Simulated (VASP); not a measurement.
All values below come from PBEsol GGA, VASP's PBE PAW potentials (set 64) (plane waves; VASP 6.6.1).

Input for VASP

**INCAR**
```
ALGO = Normal
EDIFF = 1E-6
EDIFFG = -0.02
ENCUT = 520
GGA = PS
IBRION = 2
ISIF = 3
ISMEAR = 0
LASPH = T
LCHARG = F
LREAL = F
LWAVE = F
NELM = 100
NSW = 60
PREC = Accurate
SIGMA = 0.05
SYSTEM = C
```

File POSCAR:
```
C
1.0
  1.2303810638   0.7103612342   7.6764985538
 -1.2303810638   0.7103612342   7.6764985538
  0.0000000000  -1.4207215437   7.6764985600
C
4
direct
  0.9125316920   0.9125316920   0.9125316920
  0.0874683080   0.0874683080   0.0874683080
  0.2459573656   0.2459573656   0.2459573656
  0.7540426344   0.7540426344   0.7540426344
```

### KPOINTS
```
Automatic mesh
0
Gamma
9 9 9
0 0 0
```

POTCAR, in this order: C (PBE.64 set). Program: vasp_std.

Output of the run:

### OSZICAR
```
       N       E                     dE             d eps       ncg     rms          rms(c)
DAV:   1     0.577775913416E+02    0.57778E+02   -0.81712E+03  2040   0.122E+03
DAV:   2    -0.362538786867E+02   -0.94031E+02   -0.84982E+02  3016   0.232E+02
DAV:   3    -0.409399007529E+02   -0.46860E+01   -0.46446E+01  2536   0.536E+01
DAV:   4    -0.410072464684E+02   -0.67346E-01   -0.67247E-01  2564   0.744E+00
DAV:   5    -0.410088096028E+02   -0.15631E-02   -0.15621E-02  2548   0.108E+00    0.906E+00
DAV:   6    -0.391571270777E+02    0.18517E+01   -0.17861E+00  2376   0.924E+00    0.526E+00
DAV:   7    -0.385438394984E+02    0.61329E+00   -0.20677E+00  2440   0.100E+01    0.131E+00
DAV:   8    -0.385535269071E+02   -0.96874E-02   -0.75391E-02  2212   0.188E+00    0.128E-01
DAV:   9    -0.385535650326E+02   -0.38126E-04   -0.15083E-03  2604   0.326E-01    0.811E-02
DAV:  10    -0.385541013419E+02   -0.53631E-03   -0.58059E-04  2352   0.169E-01    0.340E-02
DAV:  11    -0.385541305406E+02   -0.29199E-04   -0.34153E-05  2628   0.429E-02    0.534E-03
DAV:  12    -0.385541353514E+02   -0.48107E-05   -0.66760E-06  2444   0.193E-02    0.338E-03
DAV:  13    -0.385541353677E+02   -0.16357E-07   -0.34803E-07  1824   0.511E-03
   1 F= -.38554135E+02 E0= -.38554135E+02  d E =-.385541E+02
       N       E                     dE             d eps       ncg     rms          rms(c)
DAV:   1    -0.385542574763E+02   -0.12212E-03   -0.27885E-02  2148   0.159E+00    0.464E-02
DAV:   2    -0.385542070631E+02    0.50413E-04   -0.17945E-04  2480   0.118E-01    0.291E-02
DAV:   3    -0.385541762362E+02    0.30827E-04   -0.78235E-05  2496   0.647E-02    0.499E-03
DAV:   4    -0.385541763671E+02   -0.13091E-06   -0.28295E-06  2340   0.136E-02
   2 F= -.38554176E+02 E0= -.38554176E+02  d E =-.409994E-04
       N       E                     dE             d eps       ncg     rms          rms(c)
DAV:   1    -0.385542484242E+02   -0.72188E-04   -0.51610E-03  2172   0.683E-01    0.201E-02
DAV:   2    -0.385542397846E+02    0.86395E-05   -0.32917E-05  2504   0.506E-02    0.126E-02
DAV:   3    -0.385542346306E+02    0.51540E-05   -0.14342E-05  2472   0.278E-02    0.214E-03
DAV:   4    -0.385542345840E+02    0.46562E-07   -0.49272E-07  1608   0.585E-03
   3 F= -.38554235E+02 E0= -.38554235E+02  d E =-.992163E-04
```

**OUTCAR**
```
------------------------ aborting loop because EDIFF is reached ----------------------------------------
  FORCE on cell =-STRESS in cart. coord.  units (eV):
  Direction    XX          YY          ZZ          XY          YZ          ZX
  --------------------------------------------------------------------------------------
  Total       -0.0444524     -0.0444524     -0.0447178      0.0000000     -0.0000000     -0.0000000
  in kB       -1.7685423     -1.7685428     -1.7791016      0.0000000     -0.0000001     -0.0000000
  external PRESSURE =      -1.7720622 kB  Pullay stress =       0.0000000 kB
  volume of cell :       40.27
      direct lattice vectors                 reciprocal lattice vectors
     1.230792971  0.710599049  7.674145226     0.406242164  0.234543994  0.043435881
    -1.230792971  0.710599049  7.674145226    -0.406242164  0.234543994  0.043435881
     0.000000000 -1.421197174  7.674145233     0.000000000 -0.469087987  0.043435910
 POSITION                                       TOTAL-FORCE (eV/Angst)
 -----------------------------------------------------------------------------------
      0.00000      0.00000     21.00988         0.000000      0.000000      0.008641
      0.00000      0.00000      2.01256         0.000000     -0.000000     -0.008641
      0.00000      0.00000      5.66168         0.000000      0.000000      0.002880
      0.00000      0.00000     17.36076         0.000000     -0.000000     -0.002880
 -----------------------------------------------------------------------------------
    total drift:                               -0.000000     -0.000000      0.000000
  FREE ENERGIE OF THE ION-ELECTRON SYSTEM (eV)
  ---------------------------------------------------
  free  energy   TOTEN  =       -38.5542345840 eV

  energy  without entropy=      -38.5542345303  energy(sigma->0) =      -38.55423456

 reached required accuracy - stopping structural energy minimisation
```
(Selected blocks of OUTCAR.)

CONTCAR:
```
C
   1.00000000000000
     1.2307929713370211    0.7105990492165576    7.6741452264826133
    -1.2307929713370211    0.7105990492165576    7.6741452264826133
     0.0000000000000000   -1.4211971737294522    7.6741452327090203
  C
     4
Direct
     0.9125826589586837    0.9125826589586837    0.9125826589586701
     0.0874173410413163    0.0874173410413163    0.0874173410413299
     0.2459199403248878    0.2459199403248878    0.2459199403248978
     0.7540800596751122    0.7540800596751122    0.7540800596751022
```

### OUTCAR
```
 val. band max:        3.3696319365   @ k =  -0.3333   0.3333   0.0000

 cond. band min:       3.6883893023   @ k =  -0.3333   0.3333   0.0000


 Fermi energy:         3.5290066564

 k-point     1 :       0.0000    0.0000    0.0000
  band No.  band energies     occupation
      1     -16.0447      2.00000
      2     -15.9343      2.00000
      3      -4.6342      2.00000
      4      -3.6346      2.00000
      5       0.5300      2.00000
      6       0.5300      2.00000
      7       0.5362      2.00000
      8       0.5362      2.00000
      9       6.8259      0.00000
     10      11.3335      0.00000
     11      11.8454      0.00000
     12      11.8467      0.00000

 k-point     2 :       0.1111    0.0000   -0.0000
  band No.  band energies     occupation
      1     -15.7508      2.00000
      2     -15.6432      2.00000
      3      -4.2757      2.00000
      4      -3.2951      2.00000
      5      -0.5898      2.00000
      6      -0.5786      2.00000
      7      -0.0499      2.00000
      8      -0.0429      2.00000
      9       7.2103      0.00000
     10      11.6237      0.00000
     11      11.9244      0.00000
     12      11.9338      0.00000

 k-point     3 :       0.2222    0.0000    0.0000
  band No.  band energies     occupation
      1     -14.8748      2.00000
      2     -14.7753      2.00000
      3      -3.2172      2.00000
      4      -3.1511      2.00000
      5      -3.1287      2.00000
      6      -2.2948      2.00000
      7      -1.2161      2.00000
      8      -1.2083      2.00000
      9       8.3617      0.00000
     10      11.3798      0.00000
     11      11.6723      0.00000
     12      11.6941      0.00000

 k-point     4 :       0.3333   -0.0000   -0.0000
  band No.  band energies     occupation
      1     -13.4374      2.00000
      2     -13.3503      2.00000
      3      -6.0987      2.00000
      4      -6.0614      2.00000
      5      -2.2436      2.00000
      6      -2.2356      2.00000
...
```

The structure comes from a computed database's C entry (R-3m); how it stands against other phases isn't given here. This run relaxes it. Symmetry was kept, so distortions that lower it aren't found. The start is the result of an earlier pass. The crystal is a stack of flat graphene sheets, as in graphite. PBEsol has no dispersion term, and the forces between sheets are weak, so the spacing between them is poorly determined and shouldn't be taken as that of real graphite. The band edges in OUTCAR are read only at the points of the 9×9×9 mesh: the gap between them is too wide, and a denser mesh around that k-point may narrow or close it.
